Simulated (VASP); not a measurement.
A run of VASP 6.6.1 is set up as follows.

The input INCAR:

```
SYSTEM = Hf2CO2
PREC = Accurate
ENCUT = 520
EDIFF = 1E-6
ISMEAR = 0
SIGMA = 0.04
LREAL = .FALSE.
LASPH = .TRUE.
NELM = 100
ALGO = Fast
ISIF = 2
LWAVE = .FALSE.
LCHARG = .FALSE.
LDIPOL = .TRUE.
IDIPOL = 3
DIPOL = 0.5 0.5 0.617
GGA = PS
IVDW = 13
NBANDS = 26
```

KPOINTS

```
regular mesh
0
G
  12 12 1
  0 0 0
```

POSCAR

```
Hf2CO2
1.0
    3.1809039431      0.0000000000      0.0000000000
   -1.5904519716      2.7547436217      0.0000000000
    0.0000000000      0.0000000000     25.9000000000
O Hf C
2 2 1
Direct
    0.3333333333      0.6666666667      0.5268555804
    0.0000000000      0.0000000000      0.7068125243
    0.0000000000      0.0000000000      0.5637040239
    0.3333333333      0.6666666667      0.6698058162
    0.6666666667      0.3333333333      0.6167518960
```

Potentials or basis: VASP PAW PBE potentials, release 64 (O, Hf_pv, C).

Launch:

```bash
$ cat potpaw_PBE.64/O/POTCAR potpaw_PBE.64/Hf_pv/POTCAR potpaw_PBE.64/C/POTCAR > POTCAR
$ mpirun -np 1 vasp_std > vasp.out
```

**Question.** Estimate the band gap on the k mesh.

**Answer.** 0.80 eV, indirect (least direct gap 1.88 eV).

**Question.** Estimate the largest force.

**Answer.** 0.185 eV/Å.

**Question.** Estimate the dispersion energy per atom.

**Answer.** -0.083 eV.

Forces in eV/Å, atoms in the order of the input:
```
O    0.000  0.000  0.120
O    0.000  0.000 -0.185
Hf   0.000  0.000 -0.070
Hf   0.000  0.000  0.128
C    0.000  0.000  0.007
```

Caveat: the PAW data sets were made with another functional, which shifts forces and pressure a little; spin-orbit coupling is left out, which moves the levels of the heavy elements. Expect the measured gap to be larger: semilocal functionals such as PBEsol lack the derivative discontinuity.

Timing: the PBEsol+D4 single point behind this (5 atoms in its input) took 88 s (wall time) on one MPI rank of Intel Xeon 6975P-C (Granite Rapids). The host was shared with other jobs, which can slow a run.
